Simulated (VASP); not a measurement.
# LuHg (Pm-3m) in VASP: single point with PBEsol

Aim: the single point of LuHg with PBEsol.

All numbers are computed with VASP 6.6.1; they aren't measurements. Logs are shortened: lines on timing, memory, paths and dates and some standing lists are left out, and cuts for length are marked.

**1. The cell of the first run**

The structure is cubic, space group Pm-3m (No. 221). Conventional cell: a = 3.588 Å, b = 3.588 Å, c = 3.588 Å, α = 90.00°, β = 90.00°, γ = 90.00°. Lu (site symmetry m-3m) has 8 Hg at 3.11 Å and 6 Lu at 3.59 Å within 4.1 Å. Hg (site symmetry m-3m) has 8 Lu at 3.11 Å and 6 Hg at 3.59 Å within 4.1 Å.

**2. Single point, PBEsol**

POSCAR

```
LuHg
1.0
    3.5882905736      0.0000000000      0.0000000000
    0.0000000000      3.5882905736      0.0000000000
    0.0000000000      0.0000000000      3.5882905736
Lu Hg
1 1
Direct
    0.0000000000      0.0000000000      0.0000000000
    0.5000000000      0.5000000000      0.5000000000
```

INCAR.step1

```
  PREC = Accurate
  ENCUT = 520
  EDIFF = 1E-7
  ISMEAR = 0
  SIGMA = 0.05
  LREAL = F
  LASPH = T
  NELM = 100
  ALGO = Fast
  ISIF = 2
  LWAVE = F
  LCHARG = T
  GGA = PS
  NBANDS = 26
```

KPOINTS.step1

```
regular mesh
0
Gamma
  8 8 8
```

INCAR.step2

```
  PREC = Accurate
  ENCUT = 520
  EDIFF = 1E-7
  ISMEAR = -5
  SIGMA = 0.05
  LREAL = F
  LASPH = T
  NELM = 100
  ALGO = Fast
  ISIF = 2
  LWAVE = F
  LCHARG = F
  GGA = PS
  LORBIT = 11
  NBANDS = 26
  NEDOS = 2001
  ICHARG = 11
```

KPOINTS.step2

```
regular mesh
0
Gamma
  12 12 12
```

Potentials or basis: VASP PAW PBE potentials, release 64 (Lu, Hg).

Launch:

```console
> cat potpaw_PBE.64/Lu/POTCAR potpaw_PBE.64/Hg/POTCAR > POTCAR
> cp INCAR.step1 INCAR
> cp KPOINTS.step1 KPOINTS
> mpirun -np 1 vasp_std > vasp.out
> cp INCAR.step2 INCAR
> cp KPOINTS.step2 KPOINTS
> mpirun -np 1 vasp_std > vasp.out
```

OUTCAR:

```text
PREC = Accurate
   ENCUT = 520
   EDIFF = 1E-7
   ISMEAR = -5
   LREAL = F
   LASPH = T
   NELM = 100
   ISIF = 2
   GGA = PS
   LORBIT = 11
   ICHARG = 11

 ion  position               nearest neighbor table
   1  0.000  0.000  0.000-   2 3.11   2 3.11   2 3.11   2 3.11   2 3.11   2 3.11   2 3.11   2 3.11

   2  0.500  0.500  0.500-   1 3.11   1 3.11   1 3.11   1 3.11   1 3.11   1 3.11   1 3.11   1 3.11

  LATTYP: Found a simple cubic cell.
 ALAT       =     3.5882905736

  Lattice vectors:

 A1 = (   3.5882905736,   0.0000000000,   0.0000000000)
 A2 = (   0.0000000000,   3.5882905736,   0.0000000000)
 A3 = (   0.0000000000,   0.0000000000,   3.5882905736)

Analysis of symmetry for initial positions (statically):
=====================================================================
 Subroutine PRICEL returns:
 Original cell was already a primitive cell.

 Routine SETGRP: Setting up the symmetry group for a
 simple cubic supercell.

 Subroutine GETGRP returns: Found 48 space group operations
 (whereof 48 operations were pure point group operations)
 out of a pool of 48 trial point group operations.

The static configuration has the point symmetry O_h .

Analysis of symmetry for dynamics (positions and initial velocities):
=====================================================================
 Subroutine PRICEL returns:
 Original cell was already a primitive cell.

 Routine SETGRP: Setting up the symmetry group for a
 simple cubic supercell.

 Subroutine GETGRP returns: Found 48 space group operations
 (whereof 48 operations were pure point group operations)
 out of a pool of 48 trial point group operations.

The dynamic configuration has the point symmetry O_h .

 Subroutine INISYM returns: Found 48 space group operations
 (whereof 48 operations are pure point group operations),
 and found     1 'primitive' translations

----------------------------------------------------------------------------------------

                                     Primitive cell

  volume of cell :      46.2022

  direct lattice vectors                    reciprocal lattice vectors
     3.588290574  0.000000000  0.000000000     0.278684231  0.000000000  0.000000000
     0.000000000  3.588290574  0.000000000     0.000000000  0.278684231  0.000000000
     0.000000000  0.000000000  3.588290574     0.000000000  0.000000000  0.278684231

  length of vectors
     3.588290574  3.588290574  3.588290574     0.278684231  0.278684231  0.278684231

  position of ions in fractional coordinates (direct lattice)
     0.000000000  0.000000000  0.000000000
     0.500000000  0.500000000  0.500000000

  ion indices of the primitive-cell ions
   primitive index   ion index
                 1           1
                 2           2

----------------------------------------------------------------------------------------

 KPOINTS: regular mesh

Automatic generation of k-mesh.
 Grid dimensions read from file:
 generate k-points for:   12   12   12

 Generating k-lattice:

  Cartesian coordinates                     Fractional coordinates (reciprocal lattice)
     0.023223686  0.000000000  0.000000000     0.083333333  0.000000000  0.000000000
     0.000000000  0.023223686  0.000000000     0.000000000  0.083333333  0.000000000
     0.000000000  0.000000000  0.023223686     0.000000000  0.000000000  0.083333333

  Length of vectors
     0.023223686  0.023223686  0.023223686

  Shift w.r.t. Gamma in fractional coordinates (k-lattice)
     0.000000000  0.000000000  0.000000000

 TETIRR: Found    854 inequivalent tetrahedra from    10368

 Subroutine IBZKPT returns following result:
 ===========================================

 Found     84 irreducible k-points:

 Following reciprocal coordinates:
            Coordinates               Weight
  0.000000  0.000000  0.000000      1.000000
  0.083333  0.000000  0.000000      6.000000
  0.166667  0.000000  0.000000      6.000000
  0.250000  0.000000  0.000000      6.000000
  0.333333  0.000000  0.000000      6.000000
  0.416667  0.000000  0.000000      6.000000
[... 16 lines left out ...]
  0.333333  0.333333  0.000000     12.000000
  0.416667  0.333333  0.000000     24.000000
 [... further k-points ...]
   k-points           NKPTS =     84   k-points in BZ     NKDIM =     84   number of bands    NBANDS=     26
   number of dos      NEDOS =   2001   number of ions     NIONS =      2
   total plane-waves  NPLWV =  21952
   dimension x,y,z NGX =    28 NGY =   28 NGZ =   28
   dimension x,y,z NGXF=    56 NGYF=   56 NGZF=   56
   ions per type =               1   1
   NGX,Y,Z   is equivalent  to a cutoff of  12.97, 12.97, 12.97 a.u.
   NGXF,Y,Z  is equivalent  to a cutoff of  25.94, 25.94, 25.94 a.u.
 SYSTEM =  unknown system
   PREC   = accura    normal or accurate (medium, high low for compatibility)
   ISTART =      0    job   : 0-new  1-cont  2-samecut
   ICHARG =     11    charge: 1-file 2-atom 10-const
   ISPIN  =      1    spin polarized calculation?
   LNONCOLLINEAR =      F non collinear calculations
   LSORBIT =      F    spin-orbit coupling
   LASPH  =      T    aspherical Exc in radial PAW
   ENCUT  =  520.0 eV  38.22 Ry    6.18 a.u.   6.67  6.67  6.67*2*pi/ulx,y,z
   NELM   =    100;   NELMIN=  2; NELMDL=  0     # of ELM steps
   EDIFF  = 0.1E-06   stopping-criterion for ELM
   LREAL  =      F    real-space projection
   EDIFFG = 0.1E-05   stopping-criterion for IOM
   NSW    =      0    number of steps for IOM
   IBRION =     -1    ionic relax: 0-MD 1-quasi-New 2-CG
   NFREE  =      0    steps in history (QN), initial steepest desc. (CG)
   ISIF   =      2    stress and relaxation
   ISYM   =      2    0-nonsym 1-usesym 2-fastsym
   POTIM  = 0.5000    time-step for ionic-motion
   TEBEG  =    0.0;   TEEND  =   0.0 temperature during run
   PSTRESS=    0.0 pullay stress
   NELECT =      37.0000    total number of electrons
   NUPDOWN=      -1.0000    fix difference up-down
   EMIN   =  10.00;   EMAX   =-10.00  energy-range for DOS
   EFERMI =   0.00;   METHOD = LEGACY
   ISMEAR =    -5;   SIGMA  =   0.05  broadening in eV -4-tet -1-fermi 0-gaus
   EFERMI_NEDOS =   21; number of points for ismear=-14 and -15
   IALGO  =     68    algorithm
   IMIX   =      4    mixing-type and parameters
     AMIX     =   0.40;   BMIX     =  1.00
     AMIX_MAG =   1.60;   BMIX_MAG =  1.00
  volume/ion in A,a.u.               =      23.10       155.89
  Fermi-wavevector in a.u.,A,eV,Ry     =   1.520271  2.872896 31.446128  2.311225
  Thomas-Fermi vector in A             =   2.629145
   LORBIT       =     11    0 simple, 1 ext, 2 COOP (PROOUT), +10 PAW based schemes
   GGA     = PS    functional components
   LHFCALC =     F    Hartree Fock is set to
   AEXX    =    0.0000 exact exchange contribution
   IVDW    =     0    specifies the selected vdW correction
   LEPSILON=     F    determine dielectric tensor
   LRPA    =     F    only Hartree local field effects (RPA)
 non-spin polarized calculation
 RMM-DIIS sequential band-by-band and
 Fermi weights with tetrahedron method with Bloechl corrections
  energy-cutoff  :      520.00
  volume of cell :       46.20
 maximum number of plane-waves:      1261
 NGX is ok and might be reduce to    28

 number of electron      37.0000010 magnetization

 Free energy of the ion-electron system (eV)
  ---------------------------------------------------
  ext. energy  EPLUGINS =         0.00000000
  ---------------------------------------------------
  free energy    TOTEN  =        -6.59337142 eV

  energy without entropy =       -6.59337142  energy(sigma->0) =       -6.59337142

 E-fermi :   3.5750     XC(G=0): -11.6081

 val. band max:        3.7746927838   @ k =   0.1667   0.1667   0.1667
 cond. band min:       3.4887669012   @ k =   0.5000   0.4167   0.4167
 fundamental gap:     -0.2859258825
 Fermi energy:         3.5749621824

 k-point     1 :       0.0000    0.0000    0.0000
  band No.  band energies     occupation
      1     -53.2268      2.00000
      2     -23.8098      2.00000
      3     -23.8098      2.00000
      4     -23.8098      2.00000
      5      -5.3367      2.00000
      6      -4.4918      2.00000
[... 18 lines left out ...]
     25       8.1674      0.00000
     26      10.9408      0.00000

 k-point     2 :       0.0833    0.0000    0.0000
  band No.  band energies     occupation
      1     -53.2264      2.00000
      2     -23.8234      2.00000
      3     -23.8089      2.00000
      4     -23.8089      2.00000
      5      -5.2281      2.00000
      6      -4.4812      2.00000
[... 18 lines left out ...]
     25       9.1594      0.00000
     26      11.6505      0.00000

 k-point     3 :       0.1667    0.0000    0.0000
  band No.  band energies     occupation
      1     -53.2253      2.00000
      2     -23.8604      2.00000
      3     -23.8064      2.00000
      4     -23.8064      2.00000
      5      -4.9207      2.00000
      6      -4.4518      2.00000
[... 18 lines left out ...]
     25      10.2660      0.00000
     26      12.7737      0.00000

 k-point     4 :       0.2500    0.0000    0.0000
  band No.  band energies     occupation
      1     -53.2238      2.00000
      2     -23.9103      2.00000
      3     -23.8030      2.00000
      4     -23.8030      2.00000
      5      -4.5272      2.00000
      6      -4.4111      2.00000
[... 18 lines left out ...]
     25      11.4438      0.00000
     26      13.5887      0.00000
[... 496 lines left out ...]
      1     -53.2179      2.00000
      2     -23.9924      2.00000
      3     -23.8872      2.00000
      4     -23.7865      2.00000
      5      -4.3262      2.00000
      6      -4.3093      2.00000
[... 18 lines left out ...]
     25      10.9825      0.00000
     26      13.5486      0.00000

 k-point    23 :       0.3333    0.3333    0.0000
  band No.  band energies     occupation
      1     -53.2179      2.00000
      2     -23.9425      2.00000
      3     -23.9353      2.00000
      4     -23.7862      2.00000
      5      -4.4071      2.00000
      6      -4.3047      2.00000
[... 18 lines left out ...]
     25      11.8538      0.00000
     26      13.1560      0.00000

 k-point    24 :       0.4167    0.3333    0.0000
  band No.  band energies     occupation
      1     -53.2169      2.00000
      2     -23.9723      2.00000
      3     -23.9337      2.00000
      4     -23.7828      2.00000
      5      -4.4547      2.00000
      6      -4.3278      2.00000
[... 18 lines left out ...]
     25      11.0037      0.00000
     26      13.0463      0.00000

 [... further k-points ...]

------------------------ aborting loop because EDIFF is reached ----------------------------------------

  FORCE on cell =-STRESS in cart. coord.  units (eV):
  Direction    XX          YY          ZZ          XY          YZ          ZX
  --------------------------------------------------------------------------------------
  -------------------------------------------------------------------------------------
  Total       -0.0300366     -0.0300366     -0.0300366      0.0000000      0.0000000      0.0000000
  in kB       -1.0415931     -1.0415931     -1.0415931      0.0000000      0.0000000      0.0000000
  external PRESSURE =      -1.0415931 kB  Pullay stress =       0.0000000 kB

 VOLUME and BASIS-vectors are now :
 -----------------------------------------------------------------------------
  energy-cutoff  :      520.00
  volume of cell :       46.20
      direct lattice vectors                 reciprocal lattice vectors
     3.588290574  0.000000000  0.000000000     0.278684231  0.000000000  0.000000000
     0.000000000  3.588290574  0.000000000     0.000000000  0.278684231  0.000000000
     0.000000000  0.000000000  3.588290574     0.000000000  0.000000000  0.278684231

 POSITION                                       TOTAL-FORCE (eV/Angst)
 -----------------------------------------------------------------------------------
      0.00000      0.00000      0.00000         0.000000      0.000000      0.000000
      1.79415      1.79415      1.79415         0.000000      0.000000      0.000000
 -----------------------------------------------------------------------------------
    total drift:                               -0.000000      0.000000      0.000000

  FREE ENERGIE OF THE ION-ELECTRON SYSTEM (eV)
  ---------------------------------------------------
  free  energy   TOTEN  =        -6.5933714163 eV

  energy  without entropy=       -6.5933714163  energy(sigma->0) =       -6.59337142

 total charge

# of ion       s       p       d       f       tot
--------------------------------------------------
    1        2.287   6.077   0.745  13.978  23.087
    2        0.886   0.552   9.198   0.000  10.636
--------------------------------------------------
tot          3.173   6.628   9.944  13.978  33.723
```

It took 3.7 min on 1 thread of Intel Xeon 8259CL, shared host; peak memory 0.24 GiB.

Results:

```yaml
Valence_electrons_inside_the_program's_atomic_spheres: Lu 23.09; Hg 10.64
```

Caveat: the PAW data sets were made with another functional, which shifts forces and pressure a little; spin-orbit coupling is left out, which moves the levels of the heavy elements; tetrahedron occupations give inexact forces and stress in metals.
